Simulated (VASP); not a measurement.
# YS (Fm-3m) in VASP: further runs

The runs below take YS through relaxation of cell and atoms, with r2SCAN.

Program: VASP 6.6.1. These are calculated values, not measurements. Logs are shortened: lines on timing, memory, paths and dates and some standing lists are left out, and cuts for length are marked.

### Step 1. The cell of the first run

Symmetry: Fm-3m, No. 225, cubic system. The conventional cell has a = 5.490 Å, b = 5.490 Å, c = 5.490 Å, α = 90.00°, β = 90.00°, γ = 90.00°. Y (site symmetry m-3m) has 6 S at 2.75 Å within 3.6 Å. S (site symmetry m-3m) has 6 Y at 2.75 Å within 3.6 Å.

### Step 2. Relaxation of cell and atoms, r2SCAN

Contents of POSCAR:

```
YS
1.0
    0.0000000000      2.7450000000      2.7450000000
    2.7450000000      0.0000000000      2.7450000000
    2.7450000000      2.7450000000      0.0000000000
Y S
1 1
Direct
    0.0000000000      0.0000000000      0.0000000000
    0.5000000000      0.5000000000      0.5000000000
```

Contents of INCAR.step1:

```
  ALGO = Normal
  EDIFF = 1E-4
  ENCUT = 600
  GGA = PE
  ISMEAR = 0
  LASPH = True
  LCHARG = False
  LREAL = False
  LWAVE = True
  NELM = 100
  PREC = Accurate
  SIGMA = 0.05
```

Contents of INCAR.step2:

```
  ALGO = Normal
  EDIFF = 1E-7
  EDIFFG = -0.02
  ENCUT = 600
  IBRION = 2
  ISIF = 3
  ISMEAR = 0
  ISTART = 1
  LASPH = True
  LCHARG = False
  LMIXTAU = True
  LREAL = False
  LWAVE = False
  METAGGA = R2SCAN
  NELM = 100
  NSW = 80
  PREC = Accurate
  SIGMA = 0.05
```

Contents of KPOINTS:

```
k-points
0
Gamma
  7 7 7
```

Potentials or basis: VASP PAW PBE potentials, release 64 (Y_sv, S).

Started as:

```console
cat potpaw_PBE.64/Y_sv/POTCAR potpaw_PBE.64/S/POTCAR > POTCAR
cp INCAR.step1 INCAR
mpirun -np 1 vasp_std > vasp.out
cp INCAR.step2 INCAR
mpirun -np 1 vasp_std > vasp.out
```

OUTCAR:

```text
EDIFF = 1E-7
   EDIFFG = -0.02
   ENCUT = 600
   IBRION = 2
   ISIF = 3
   ISMEAR = 0
   ISTART = 1
   LASPH = True
   LREAL = False
   METAGGA = R2SCAN
   NELM = 100
   NSW = 80
   PREC = Accurate

 ion  position               nearest neighbor table
   1  0.000  0.000  0.000-   2 2.75   2 2.75   2 2.75   2 2.75   2 2.75   2 2.75
   2  0.500  0.500  0.500-   1 2.75   1 2.75   1 2.75   1 2.75   1 2.75   1 2.75

  LATTYP: Found a face centered cubic cell.
 ALAT       =     5.4900000000

  Lattice vectors:

 A1 = (   0.0000000000,   2.7450000000,   2.7450000000)
 A2 = (   2.7450000000,   0.0000000000,   2.7450000000)
 A3 = (   2.7450000000,   2.7450000000,   0.0000000000)

Analysis of symmetry for initial positions (statically):
=====================================================================
 Subroutine PRICEL returns:
 Original cell was already a primitive cell.

 Routine SETGRP: Setting up the symmetry group for a
 face centered cubic supercell.

 Subroutine GETGRP returns: Found 48 space group operations
 (whereof 48 operations were pure point group operations)
 out of a pool of 48 trial point group operations.

The static configuration has the point symmetry O_h .

Analysis of symmetry for dynamics (positions and initial velocities):
=====================================================================
 Subroutine PRICEL returns:
 Original cell was already a primitive cell.

 Routine SETGRP: Setting up the symmetry group for a
 face centered cubic supercell.

 Subroutine GETGRP returns: Found 48 space group operations
 (whereof 48 operations were pure point group operations)
 out of a pool of 48 trial point group operations.

The dynamic configuration has the point symmetry O_h .

 Subroutine INISYM returns: Found 48 space group operations
 (whereof 48 operations are pure point group operations),
 and found     1 'primitive' translations

----------------------------------------------------------------------------------------

                                     Primitive cell

  volume of cell :      41.3673

  direct lattice vectors                    reciprocal lattice vectors
     0.000000000  2.745000000  2.745000000    -0.182149362  0.182149362  0.182149362
     2.745000000  0.000000000  2.745000000     0.182149362 -0.182149362  0.182149362
     2.745000000  2.745000000  0.000000000     0.182149362  0.182149362 -0.182149362

  length of vectors
     3.882016229  3.882016229  3.882016229     0.315491950  0.315491950  0.315491950

  position of ions in fractional coordinates (direct lattice)
     0.000000000  0.000000000  0.000000000
     0.500000000  0.500000000  0.500000000

  ion indices of the primitive-cell ions
   primitive index   ion index
                 1           1
                 2           2

----------------------------------------------------------------------------------------

 KPOINTS: k-points

Automatic generation of k-mesh.
 Grid dimensions read from file:
 generate k-points for:    7    7    7

 Generating k-lattice:

  Cartesian coordinates                     Fractional coordinates (reciprocal lattice)
    -0.026021337  0.026021337  0.026021337     0.142857143  0.000000000  0.000000000
     0.026021337 -0.026021337  0.026021337     0.000000000  0.142857143  0.000000000
     0.026021337  0.026021337 -0.026021337     0.000000000  0.000000000  0.142857143

  Length of vectors
     0.045070279  0.045070279  0.045070279

  Shift w.r.t. Gamma in fractional coordinates (k-lattice)
     0.000000000  0.000000000  0.000000000

 Subroutine IBZKPT returns following result:
 ===========================================

 Found     20 irreducible k-points:

 Following reciprocal coordinates:
            Coordinates               Weight
  0.000000  0.000000  0.000000      1.000000
  0.142857  0.000000  0.000000      8.000000
  0.285714  0.000000  0.000000      8.000000
  0.428571  0.000000  0.000000      8.000000
  0.142857  0.142857  0.000000      6.000000
  0.285714  0.142857  0.000000     24.000000
[... 12 lines left out ...]
 -0.428571  0.428571  0.142857     24.000000
 -0.285714  0.428571  0.142857     24.000000
   k-points           NKPTS =     20   k-points in BZ     NKDIM =     20   number of bands    NBANDS=     12
   number of dos      NEDOS =    301   number of ions     NIONS =      2
   total plane-waves  NPLWV =  32768
   dimension x,y,z NGX =    32 NGY =   32 NGZ =   32
   dimension x,y,z NGXF=    64 NGYF=   64 NGZF=   64
   ions per type =               1   1
   NGX,Y,Z   is equivalent  to a cutoff of  13.70, 13.70, 13.70 a.u.
   NGXF,Y,Z  is equivalent  to a cutoff of  27.41, 27.41, 27.41 a.u.
 SYSTEM =  unknown system
   PREC   = accura    normal or accurate (medium, high low for compatibility)
   ISTART =      1    job   : 0-new  1-cont  2-samecut
   ICHARG =      0    charge: 1-file 2-atom 10-const
   ISPIN  =      1    spin polarized calculation?
   LNONCOLLINEAR =      F non collinear calculations
   LSORBIT =      F    spin-orbit coupling
   LASPH  =      T    aspherical Exc in radial PAW
   ENCUT  =  600.0 eV  44.10 Ry    6.64 a.u.   7.75  7.75  7.75*2*pi/ulx,y,z
   NELM   =    100;   NELMIN=  2; NELMDL=  0     # of ELM steps
   EDIFF  = 0.1E-06   stopping-criterion for ELM
   LREAL  =      F    real-space projection
   EDIFFG = -.2E-01   stopping-criterion for IOM
   NSW    =     80    number of steps for IOM
   IBRION =      2    ionic relax: 0-MD 1-quasi-New 2-CG
   NFREE  =      1    steps in history (QN), initial steepest desc. (CG)
   ISIF   =      3    stress and relaxation
   ISYM   =      2    0-nonsym 1-usesym 2-fastsym
   POTIM  = 0.5000    time-step for ionic-motion
   TEBEG  =    0.0;   TEEND  =   0.0 temperature during run
   PSTRESS=    0.0 pullay stress
   NELECT =      17.0000    total number of electrons
   NUPDOWN=      -1.0000    fix difference up-down
   EMIN   =  10.00;   EMAX   =-10.00  energy-range for DOS
   EFERMI =   0.00;   METHOD = LEGACY
   ISMEAR =     0;   SIGMA  =   0.05  broadening in eV -4-tet -1-fermi 0-gaus
   EFERMI_NEDOS =   21; number of points for ismear=-14 and -15
   IALGO  =     38    algorithm
   IMIX   =      4    mixing-type and parameters
     AMIX     =   0.40;   BMIX     =  1.00
     AMIX_MAG =   1.60;   BMIX_MAG =  1.00
  volume/ion in A,a.u.               =      20.68       139.58
  Fermi-wavevector in a.u.,A,eV,Ry     =   1.217135  2.300052 20.155914  1.481418
  Thomas-Fermi vector in A             =   2.352466
   LORBIT       =      0    0 simple, 1 ext, 2 COOP (PROOUT), +10 PAW based schemes
   METAGGA = R2SCAN    functional components
   LHFCALC =     F    Hartree Fock is set to
   AEXX    =    0.0000 exact exchange contribution
   IVDW    =     0    specifies the selected vdW correction
   LEPSILON=     F    determine dielectric tensor
   LRPA    =     F    only Hartree local field effects (RPA)
 conjugate gradient relaxation of ions
 non-spin polarized calculation
 Gauss-broadening in eV      SIGMA  =   0.05
  energy-cutoff  :      600.00
  volume of cell :       41.37
 maximum number of plane-waves:      1411
   NGX = 15   NGY = 15   NGZ = 15

--------------------------------------- Ionic step        1  -------------------------------------------

 number of electron      17.0000000 magnetization

 Free energy of the ion-electron system (eV)
  ---------------------------------------------------
  ext. energy  EPLUGINS =         0.00000000
  ---------------------------------------------------
  free energy    TOTEN  =       -32.81862160 eV

  energy without entropy =      -32.81576643  energy(sigma->0) =      -32.81719401

------------------------ aborting loop because EDIFF is reached ----------------------------------------

  FORCE on cell =-STRESS in cart. coord.  units (eV):
  Direction    XX          YY          ZZ          XY          YZ          ZX
  --------------------------------------------------------------------------------------
  -------------------------------------------------------------------------------------
  Total        0.5235992      0.5235992      0.5235992      0.0000000      0.0000000      0.0000000
  in kB       20.2792810     20.2792810     20.2792810      0.0000000      0.0000000      0.0000000
  external PRESSURE =      20.2792810 kB  Pullay stress =       0.0000000 kB

 VOLUME and BASIS-vectors are now :
 -----------------------------------------------------------------------------
  energy-cutoff  :      600.00
  volume of cell :       41.37
      direct lattice vectors                 reciprocal lattice vectors
     0.000000000  2.745000000  2.745000000    -0.182149362  0.182149362  0.182149362
     2.745000000  0.000000000  2.745000000     0.182149362 -0.182149362  0.182149362
     2.745000000  2.745000000  0.000000000     0.182149362  0.182149362 -0.182149362
[... 37 lines left out ...]
 POSITION                                       TOTAL-FORCE (eV/Angst)
 -----------------------------------------------------------------------------------
      2.77967      2.77967      0.00000         0.000000      0.000000      0.000000
      2.77967      2.77967      2.77967        -0.000000     -0.000000     -0.000000
 -----------------------------------------------------------------------------------
    total drift:                                0.000000     -0.000000     -0.000000

  FREE ENERGIE OF THE ION-ELECTRON SYSTEM (eV)
  ---------------------------------------------------
  free  energy   TOTEN  =       -32.8194308888 eV

  energy  without entropy=      -32.8164798094  energy(sigma->0) =      -32.81795535

--------------------------------------- Ionic step        3  -------------------------------------------

 number of electron      16.9999999 magnetization

 Free energy of the ion-electron system (eV)
  ---------------------------------------------------
  ext. energy  EPLUGINS =         0.00000000
  ---------------------------------------------------
  free energy    TOTEN  =       -32.82367055 eV

  energy without entropy =      -32.82075134  energy(sigma->0) =      -32.82221094

 E-fermi :   7.1702     XC(G=0): -10.9584

 val. band max:        6.9953284562   @ k =   0.1429   0.0000   0.0000
 cond. band min:       7.1923910663   @ k =   0.1429   0.0000   0.0000
 fundamental gap:      0.1970626101
 Fermi energy:         7.1701636485

 k-point     1 :       0.0000    0.0000    0.0000
  band No.  band energies     occupation
      1     -38.2082      2.00000
      2     -17.4865      2.00000
      3     -17.4865      2.00000
      4     -17.4865      2.00000
      5      -9.0577      2.00000
      6       3.0294      2.00000
      7       3.0294      2.00000
      8       3.0294      2.00000
      9       6.7968      2.00000
     10       6.7968      2.00000
     11       6.7968      2.00000
     12       7.6545      0.00000

 k-point     2 :       0.1429    0.0000    0.0000
  band No.  band energies     occupation
      1     -38.2030      2.00000
      2     -17.5696      2.00000
      3     -17.4920      2.00000
      4     -17.4920      2.00000
      5      -8.8404      2.00000
      6       2.0906      2.00000
      7       2.5459      2.00000
      8       2.5459      2.00000
      9       6.9953      2.00000
     10       7.1924      0.52955
     11       7.1924      0.52950
     12       8.5212      0.00000
[... 290 lines left out ...]
 POSITION                                       TOTAL-FORCE (eV/Angst)
 -----------------------------------------------------------------------------------
      0.00000      0.00000      0.00000         0.000000     -0.000000      0.000000
      2.76293      2.76293      2.76293        -0.000000      0.000000     -0.000000
 -----------------------------------------------------------------------------------
    total drift:                                0.000000     -0.000000     -0.000000

  FREE ENERGIE OF THE ION-ELECTRON SYSTEM (eV)
  ---------------------------------------------------
  free  energy   TOTEN  =       -32.8236705528 eV

  energy  without entropy=      -32.8207513364  energy(sigma->0) =      -32.82221094

 reached required accuracy - stopping structural energy minimisation
```

Run time: 1.9 min. Hardware: 1 thread of Intel Xeon Platinum 8488C (Sapphire Rapids), shared host; peak memory 0.22 GiB.

What came out:

```yaml
Free_energy: -32.8237 eV
Relaxed_volume: 21.09 Å³/atom
Relaxed_cell: a = 3.907 Å, b = 3.907 Å, c = 3.907 Å, α = 60.00°, β = 60.00°, γ = 60.00°
Space_group_after_relaxing_to_0.1_Å: Fm-3m (No. 225)
Energy_gained_by_relaxing: 2.5 meV/atom
Ionic_steps: 3
Pressure_after_relaxing: 0.0 GPa
Band_gap_on_the_k_mesh: zero (an odd number of electrons rules out a gap without spin polarisation)
```

Step by step:
```tsv
step	energy change (eV)	largest force (eV/Å)	pressure (GPa)	volume (Å³)
1	0.0000	0.0000	2.03	41.37
2	-0.0008	0.0000	-1.73	42.95
3	-0.0050	0.0000	0.00	42.18
```

Final structure:
```xyz
2
Lattice="0.0000 2.7629 2.7629 2.7629 0.0000 2.7629 2.7629 2.7629 0.0000" Properties=species:S:1:pos:R:3 pbc="T T T"
Y     0.0000    0.0000    0.0000
S     2.7629    2.7629    2.7629
```

Caveat: the PAW data sets were made with another functional, which shifts forces and pressure a little; an odd number of electrons without spin polarisation forces a metal; a magnetic or distorted state may lie lower.

(Part 1 of 2 ends here.)

The gap in the log of VASP goes by the Fermi energy; the results here count the filled bands.